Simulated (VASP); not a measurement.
Computed with PBE GGA, VASP's PBE PAW potentials (set 64) (plane waves; VASP 6.6.1).

A VASP calculation is set up with these files.

File POSCAR:
```
InAs
1
    0.0000000000     3.0906000000     3.0906000000
    3.0906000000     0.0000000000     3.0906000000
    3.0906000000     3.0906000000     0.0000000000
In As
1 1
Direct
 -0.0113246619   0.0113246619   0.0275027503
  0.2500000000   0.2500000000   0.2500000000
```

**KPOINTS**
```
K-points
0
Gamma
6 6 6
```

INCAR:
```
SYSTEM  =  InAs
PREC  =  Accurate; ENCUT  =  400; LREAL  =  .False.
LASPH  =  .True.
EDIFF  =  1E-6; NELM  =  100; ALGO  =  Normal
LMAXMIX  =  4
ISMEAR  =  0; SIGMA  =  0.05
GGA  =  PE
IBRION  =  2; NSW  =  40; ISIF  =  2
EDIFFG  =  -0.01
LWAVE  =  .False.; LCHARG  =  .False.
```

POTCAR, in this order: In_d As (PBE.64 set). Program: vasp_std.

### Question
What will the output report for the number of irreducible k-points (NKPTS), number of bands (NBANDS), largest plane-wave count, number of space-group operations, FFT grid (NGX, NGY, NGZ)?

### Answer

```
Quantity                                      Result
--------------------------------------  ------------
number of irreducible k-points (NKPTS)           112
number of bands (NBANDS)                          13
largest plane-wave count                        1090
number of space-group operations                   1
FFT grid (NGX, NGY, NGZ)                30 × 30 × 30
```

The compound is InAs in the zinc blende structure. In the starting cell atoms are displaced from their ideal sites. This run relaxes the ions in a fixed cell.
